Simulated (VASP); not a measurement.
# W16N (a cell with a defect) in VASP: relaxation of the atoms with PBE

Aim: the relaxation of the atoms of W16N (a cell with a defect) with PBE.

Everything below comes from runs of VASP 6.6.1. Logs are shortened: lines on timing, memory, paths and dates and some standing lists are left out, and cuts for length are marked.

**1. The cell of the first run**

The cell holds a defect, 17 atoms: a = 6.320 Å, b = 6.320 Å, c = 6.320 Å, α = 90.00°, β = 90.00°, γ = 90.00°.

**2. Relaxation of the atoms, PBE**

The input, INCAR:

```
SYSTEM = W16N
  ALGO = Normal
  EDIFF = 1E-7
  EDIFFG = -0.03
  ENCUT = 520
  GGA = PE
  IBRION = 2
  ISIF = 2
  ISMEAR = 0
  KPAR = 4
  LASPH = .TRUE.
  LCHARG = .FALSE.
  LREAL = Auto
  LWAVE = .FALSE.
  NELM = 100
  NSW = 80
  PREC = Accurate
  SIGMA = 0.15
```

The input, KPOINTS:

```
k-points
0
G
  3 3 3
  0 0 0
```

The input, POSCAR:

```
W16N
1.0
    6.3200000000      0.0000000000      0.0000000000
    0.0000000000      6.3200000000      0.0000000000
    0.0000000000      0.0000000000      6.3200000000
W N
16 1
Direct
    0.0000000000      0.0000000000      0.0000000000
    0.5000000000      0.0000000000      0.0000000000
    0.0000000000      0.5000000000      0.0000000000
    0.0000000000      0.0000000000      0.5000000000
    0.2500000000      0.2500000000      0.2500000000
    0.5000000000      0.5000000000      0.0000000000
    0.5000000000      0.0000000000      0.5000000000
    0.7500000000      0.2500000000      0.2500000000
    0.0000000000      0.5000000000      0.5000000000
    0.2500000000      0.7500000000      0.2500000000
    0.2500000000      0.2500000000      0.7500000000
    0.5000000000      0.5000000000      0.5000000000
    0.7500000000      0.7500000000      0.2500000000
    0.7500000000      0.2500000000      0.7500000000
    0.2500000000      0.7500000000      0.7500000000
    0.7500000000      0.7500000000      0.7500000000
    0.6246802000      0.2486069000     -0.0068100000
```

Potentials or basis: VASP PAW PBE potentials, release 64 (W_sv, N).

On the command line:

```console
cat potpaw_PBE.64/W_sv/POTCAR potpaw_PBE.64/N/POTCAR > POTCAR
mpirun -np 4 vasp_std > vasp.out
```

OUTCAR:

```text
SYSTEM = W16N
   EDIFF = 1E-7
   EDIFFG = -0.03
   ENCUT = 520
   GGA = PE
   IBRION = 2
   ISIF = 2
   ISMEAR = 0
   LASPH = .TRUE.
   LREAL = Auto
   NELM = 100
   NSW = 80
   PREC = Accurate

 ion  position               nearest neighbor table
   1  0.000  0.000  0.000-   5 2.74   8 2.74  10 2.74  11 2.74  13 2.74  14 2.74  15 2.74  16 2.74
                             4 3.16   2 3.16   3 3.16   4 3.16   3 3.16   2 3.16
   2  0.500  0.000  0.000-  17 1.76   8 2.74  10 2.74  11 2.74  13 2.74  14 2.74  15 2.74  16 2.74
                             5 2.74   7 3.16   1 3.16   6 3.16   7 3.16   6 3.16   1 3.16
   3  0.000  0.500  0.000-   5 2.74   8 2.74  10 2.74  11 2.74  13 2.74  14 2.74  15 2.74  16 2.74
                             6 3.16   1 3.16   9 3.16   9 3.16   1 3.16   6 3.16
   4  0.000  0.000  0.500-   5 2.74   8 2.74  10 2.74  11 2.74  13 2.74  14 2.74  15 2.74  16 2.74
                             7 3.16   1 3.16   9 3.16   1 3.16   9 3.16   7 3.16
   5  0.250  0.250  0.250-   1 2.74   2 2.74   3 2.74   4 2.74   6 2.74   7 2.74   9 2.74  12 2.74
                            10 3.16  11 3.16   8 3.16  11 3.16  10 3.16   8 3.16
   6  0.500  0.500  0.000-  17 1.77   8 2.74  10 2.74  11 2.74  13 2.74  14 2.74  15 2.74  16 2.74
                             5 2.74  12 3.16   2 3.16   3 3.16  12 3.16   2 3.16   3 3.16
   7  0.500  0.000  0.500-   5 2.74   8 2.74  10 2.74  11 2.74  13 2.74  14 2.74  15 2.74  16 2.74
                             4 3.16  12 3.16   2 3.16   2 3.16  12 3.16   4 3.16
   8  0.750  0.250  0.250-  17 1.81   2 2.74   3 2.74   4 2.74   6 2.74   7 2.74   9 2.74  12 2.74
                             1 2.74  13 3.16  14 3.16   5 3.16  14 3.16  13 3.16   5 3.16
   9  0.000  0.500  0.500-   5 2.74   8 2.74  10 2.74  11 2.74  13 2.74  14 2.74  15 2.74  16 2.74
                             4 3.16  12 3.16   3 3.16   3 3.16   4 3.16  12 3.16
  10  0.250  0.750  0.250-   1 2.74   2 2.74   3 2.74   4 2.74   6 2.74   7 2.74   9 2.74  12 2.74
                             5 3.16  13 3.16  15 3.16  15 3.16   5 3.16  13 3.16
  11  0.250  0.250  0.750-   1 2.74   2 2.74   3 2.74   4 2.74   6 2.74   7 2.74   9 2.74  12 2.74
                             5 3.16  14 3.16  15 3.16   5 3.16  15 3.16  14 3.16
  12  0.500  0.500  0.500-   5 2.74   8 2.74  10 2.74  11 2.74  13 2.74  14 2.74  15 2.74  16 2.74
                             7 3.16   6 3.16   9 3.16   6 3.16   7 3.16   9 3.16
  13  0.750  0.750  0.250-   1 2.74   2 2.74   3 2.74   4 2.74   6 2.74   7 2.74   9 2.74  12 2.74
                            10 3.16   8 3.16  16 3.16  16 3.16   8 3.16  10 3.16
  14  0.750  0.250  0.750-  17 1.73   2 2.74   3 2.74   4 2.74   6 2.74   7 2.74   9 2.74  12 2.74
                             1 2.74   8 3.16  16 3.16  11 3.16   8 3.16  16 3.16  11 3.16
  15  0.250  0.750  0.750-   1 2.74   2 2.74   3 2.74   4 2.74   6 2.74   7 2.74   9 2.74  12 2.74
                            11 3.16  10 3.16  16 3.16  10 3.16  11 3.16  16 3.16
  16  0.750  0.750  0.750-   1 2.74   2 2.74   3 2.74   4 2.74   6 2.74   7 2.74   9 2.74  12 2.74
                            13 3.16  14 3.16  15 3.16  13 3.16  14 3.16  15 3.16
  17  0.625  0.249  0.993-  14 1.73   2 1.76   6 1.77   8 1.81

  LATTYP: Found a simple cubic cell.
 ALAT       =     6.3200000000

  Lattice vectors:

 A1 = (   6.3200000000,   0.0000000000,   0.0000000000)
 A2 = (   0.0000000000,   6.3200000000,   0.0000000000)
 A3 = (   0.0000000000,   0.0000000000,   6.3200000000)

Analysis of symmetry for initial positions (statically):
=====================================================================
 Subroutine PRICEL returns:
 Original cell was already a primitive cell.

 Routine SETGRP: Setting up the symmetry group for a
 simple cubic supercell.

 Subroutine GETGRP returns: Found  1 space group operations
 (whereof  1 operations were pure point group operations)
 out of a pool of 48 trial point group operations.

The static configuration has the point symmetry C_1 .

Analysis of symmetry for dynamics (positions and initial velocities):
=====================================================================
 Subroutine PRICEL returns:
 Original cell was already a primitive cell.

 Routine SETGRP: Setting up the symmetry group for a
 simple cubic supercell.

 Subroutine GETGRP returns: Found  1 space group operations
 (whereof  1 operations were pure point group operations)
 out of a pool of 48 trial point group operations.

The dynamic configuration has the point symmetry C_1 .

 Subroutine INISYM returns: Found  1 space group operations
 (whereof  1 operations are pure point group operations),
 and found     1 'primitive' translations

----------------------------------------------------------------------------------------

[... 89 lines left out ...]
  0.333333  0.333333  0.333333      2.000000
 -0.333333  0.333333  0.333333      2.000000
 -0.333333 -0.333333  0.333333      2.000000
  0.333333 -0.333333  0.333333      2.000000
   k-points           NKPTS =     14   k-points in BZ     NKDIM =     14   number of bands    NBANDS=    137
   number of dos      NEDOS =    301   number of ions     NIONS =     17
   total plane-waves  NPLWV = 110592
   dimension x,y,z NGX =    48 NGY =   48 NGZ =   48
   dimension x,y,z NGXF=    96 NGYF=   96 NGZF=   96
   ions per type =              16   1
   NGX,Y,Z   is equivalent  to a cutoff of  12.63, 12.63, 12.63 a.u.
   NGXF,Y,Z  is equivalent  to a cutoff of  25.25, 25.25, 25.25 a.u.
 SYSTEM =  W16N
   PREC   = accura    normal or accurate (medium, high low for compatibility)
   ISTART =      0    job   : 0-new  1-cont  2-samecut
   ICHARG =      2    charge: 1-file 2-atom 10-const
   ISPIN  =      1    spin polarized calculation?
   LNONCOLLINEAR =      F non collinear calculations
   LSORBIT =      F    spin-orbit coupling
   LASPH  =      T    aspherical Exc in radial PAW
   ENCUT  =  520.0 eV  38.22 Ry    6.18 a.u.  11.75 11.75 11.75*2*pi/ulx,y,z
   NELM   =    100;   NELMIN=  2; NELMDL= -5     # of ELM steps
   EDIFF  = 0.1E-06   stopping-criterion for ELM
   LREAL  =      T    real-space projection
   EDIFFG = -.3E-01   stopping-criterion for IOM
   NSW    =     80    number of steps for IOM
   IBRION =      2    ionic relax: 0-MD 1-quasi-New 2-CG
   NFREE  =      1    steps in history (QN), initial steepest desc. (CG)
   ISIF   =      2    stress and relaxation
   ISYM   =      2    0-nonsym 1-usesym 2-fastsym
   POTIM  = 0.5000    time-step for ionic-motion
   TEBEG  =    0.0;   TEEND  =   0.0 temperature during run
   PSTRESS=    0.0 pullay stress
   NELECT =     229.0000    total number of electrons
   NUPDOWN=      -1.0000    fix difference up-down
   EMIN   =  10.00;   EMAX   =-10.00  energy-range for DOS
   EFERMI =   0.00;   METHOD = LEGACY
   ISMEAR =     0;   SIGMA  =   0.15  broadening in eV -4-tet -1-fermi 0-gaus
   EFERMI_NEDOS =   21; number of points for ismear=-14 and -15
   IALGO  =     38    algorithm
   IMIX   =      4    mixing-type and parameters
     AMIX     =   0.40;   BMIX     =  1.00
     AMIX_MAG =   1.60;   BMIX_MAG =  1.00
  volume/ion in A,a.u.               =      14.85       100.21
  Fermi-wavevector in a.u.,A,eV,Ry     =   1.584782  2.994804 34.171502  2.511535
  Thomas-Fermi vector in A             =   2.684347
   LORBIT       =      0    0 simple, 1 ext, 2 COOP (PROOUT), +10 PAW based schemes
   GGA     = PE    functional components
   LHFCALC =     F    Hartree Fock is set to
   AEXX    =    0.0000 exact exchange contribution
   IVDW    =     0    specifies the selected vdW correction
   LEPSILON=     F    determine dielectric tensor
   LRPA    =     F    only Hartree local field effects (RPA)
 conjugate gradient relaxation of ions
 non-spin polarized calculation
 Gauss-broadening in eV      SIGMA  =   0.15
  energy-cutoff  :      520.00
  volume of cell :      252.44
 maximum number of plane-waves:      6859
   NGX = 23   NGY = 23   NGZ = 23

--------------------------------------- Ionic step        1  -------------------------------------------

 number of electron     229.0000007 magnetization

 Free energy of the ion-electron system (eV)
  ---------------------------------------------------
  ext. energy  EPLUGINS =         0.00000000
  ---------------------------------------------------
  free energy    TOTEN  =      -209.85492211 eV

  energy without entropy =     -209.80625256  energy(sigma->0) =     -209.83058734

------------------------ aborting loop because EDIFF is reached ----------------------------------------

  FORCE on cell =-STRESS in cart. coord.  units (eV):
  Direction    XX          YY          ZZ          XY          YZ          ZX
  --------------------------------------------------------------------------------------
  -------------------------------------------------------------------------------------
  Total       36.0333768     43.5784497     43.5657357      0.5921168     -0.0579322     -2.8889676
  in kB      228.6990236    276.5865926    276.5058981      3.7580863     -0.3676881    -18.3358907
  external PRESSURE =     260.5971714 kB  Pullay stress =       0.0000000 kB
[... 134 lines left out ...]
  FREE ENERGIE OF THE ION-ELECTRON SYSTEM (eV)
  ---------------------------------------------------
  free  energy   TOTEN  =      -212.5717374527 eV

  energy  without entropy=     -212.4876338974  energy(sigma->0) =     -212.52968568

[... ionic steps 4 to 12 ...]

--------------------------------------- Ionic step       13  -------------------------------------------

 number of electron     228.9999992 magnetization

------------------------ aborting loop because EDIFF is reached ----------------------------------------
[... 97 lines left out ...]
--------------------------------------- Ionic step       15  -------------------------------------------

 number of electron     228.9999992 magnetization

 Free energy of the ion-electron system (eV)
  ---------------------------------------------------
  ext. energy  EPLUGINS =         0.00000000
  ---------------------------------------------------
  free energy    TOTEN  =      -212.72331605 eV

  energy without entropy =     -212.63882446  energy(sigma->0) =     -212.68107026

 E-fermi :  11.7786     XC(G=0): -13.7754

 val. band max:       11.7621935154   @ k =   0.0000   0.3333   0.3333
 cond. band min:      11.8186198463   @ k =   0.0000   0.0000   0.0000
 fundamental gap:      0.0564263309
 Fermi energy:        11.7786019844

 k-point     1 :       0.0000    0.0000    0.0000
  band No.  band energies     occupation
      1     -62.3480      2.00000
      2     -62.2842      2.00000
      3     -62.2632      2.00000
      4     -62.2609      2.00000
      5     -62.2325      2.00000
      6     -62.2125      2.00000
[... 1795 lines left out ...]
    125      13.7440      0.00000
    126      13.7676      0.00000
 [bands above 126 left out]

------------------------ aborting loop because EDIFF is reached ----------------------------------------

  FORCE on cell =-STRESS in cart. coord.  units (eV):
  Direction    XX          YY          ZZ          XY          YZ          ZX
  --------------------------------------------------------------------------------------
  -------------------------------------------------------------------------------------
  Total       28.3778136     33.2337278     33.0698275      0.0100498     -0.0004246     -0.0411397
  in kB      180.1101876    210.9300257    209.8897726      0.0637850     -0.0026948     -0.2611080
  external PRESSURE =     200.3099953 kB  Pullay stress =       0.0000000 kB
[... 32 lines left out ...]
  FREE ENERGIE OF THE ION-ELECTRON SYSTEM (eV)
  ---------------------------------------------------
  free  energy   TOTEN  =      -212.7233160544 eV

  energy  without entropy=     -212.6388244643  energy(sigma->0) =     -212.68107026

 reached required accuracy - stopping structural energy minimisation
```

Wall time 26 min (4 MPI ranks of Intel Xeon Platinum 8488C (Sapphire Rapids), shared host); peak memory 0.56 GiB.

What came out:

```yaml
Free_energy: -212.7233 eV
Energy_gained_by_relaxing: 168.7 meV/atom
Ionic_steps: 15
Pressure_after_relaxing: 20.0 GPa
Largest_force_after_relaxing: 0.027 eV/Å
Band_gap_on_the_k_mesh: zero (an odd number of electrons rules out a gap without spin polarisation)
```

Forces in eV/Å, atoms in the order of the input:
```
W    0.013  0.003 -0.003
W    0.000  0.001 -0.006
W    0.011 -0.004 -0.002
W   -0.005 -0.001 -0.001
W   -0.011 -0.001 -0.008
W   -0.005  0.005 -0.006
W    0.006  0.000 -0.001
W    0.015 -0.001  0.020
W   -0.005 -0.002 -0.001
W    0.006  0.000 -0.009
W   -0.015  0.000 -0.002
W    0.006 -0.001 -0.001
W   -0.006  0.000 -0.002
W   -0.013 -0.001  0.023
W    0.005  0.000 -0.002
W   -0.006  0.000 -0.002
N    0.004  0.003  0.004
```

Stress tensor (GPa, compression positive):
```
18.01  0.01 -0.03
 0.01 21.09  0.00
-0.03  0.00 20.99
```

Step by step:
```csv
step,energy change (eV),largest force (eV/Å),pressure (GPa)
1,0.0000,10.8573,26.06
2,3.8174,12.3330,30.41
3,-2.7168,1.5866,20.29
4,-2.7264,1.2107,20.35
5,-2.7271,1.1970,20.37
6,-2.7921,1.7115,20.07
7,-2.8492,0.5863,20.05
8,-2.8597,0.3975,20.07
9,-2.8630,0.1516,20.05
10,-2.8671,0.0802,20.05
11,-2.8676,0.0662,20.05
12,-2.8682,0.0834,20.04
13,-2.8682,0.0795,20.04
14,-2.8684,0.0451,20.03
15,-2.8684,0.0269,20.03
```

Final structure:
```
W N
1.0
     6.32000    0.00000    0.00000
     0.00000    6.32000    0.00000
     0.00000    0.00000    6.32000
W N
16 1
Direct
  0.00423 0.99916 0.99965
  0.49253 0.97568 0.99976
  0.00426 0.50072 0.99965
  0.00770 0.99698 0.49960
  0.24576 0.24993 0.25050
  0.49261 0.52404 0.99976
  0.49932 0.99716 0.49963
  0.75719 0.24995 0.27316
  0.00771 0.50292 0.49960
  0.24226 0.74992 0.25284
  0.24588 0.24993 0.74894
  0.49932 0.50270 0.49963
  0.75076 0.74992 0.25247
  0.75762 0.24995 0.72538
  0.24231 0.74992 0.74667
  0.75076 0.74992 0.74683
  0.62444 0.24982 0.99912
```

Caveat: spin-orbit coupling is left out, which moves the levels of the heavy elements.

The gap in the log of VASP goes by the Fermi energy; the results here count the filled bands.